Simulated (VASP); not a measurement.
Data:

```
FeNi3
1.0
    3.62100     0.00000     0.00000
    0.00000     3.62100     0.00000
    0.00000     0.00000     3.62100
Fe Ni
1 3
Cartesian
  0.12000   0.05000   0.00000
  0.00000   1.81050   1.81050
  1.81050   0.00000   1.81050
  1.81050   1.81050   0.00000
```
Starting moments (μB, in the order of the record's atoms Fe Ni Ni Ni): 3.0 0.7 0.7 0.7.

All values below come from PBE GGA, VASP's PBE PAW potentials (set 64) (plane waves; VASP 6.6.1). Run with 400 eV cut-off, 7×7×7 Γ-centred mesh, first-order Methfessel-Paxton smearing of 0.10 eV, potentials Fe Ni.

Q: The ions are relaxed. Which structure does the run end with?

A: 
```
FeNi3
1.0
    3.62100     0.00000     0.00000
    0.00000     3.62100     0.00000
    0.00000     0.00000     3.62100
Fe Ni
1 3
Cartesian
  0.02970   0.01229   0.00000
  0.03050   1.82252   1.81050
  1.84025   0.01291   1.81050
  1.84055   1.82328   0.00000
```
Space group Pm-3m (221), at a tolerance of 0.03 Å. The cell ends with 5.04 μB, on the sites 3.00 0.70 0.70 0.70 μB.

Q: How much energy does the relaxation gain?

A: The energy (σ→0) changes by -11.6 meV/atom, in 6 ionic steps.

The compound is Ni3Fe in the L1_2 structure. In the starting cell atoms are displaced from their ideal sites. This run relaxes the ions in a fixed cell. Symmetry was kept, so distortions that lower it aren't found.
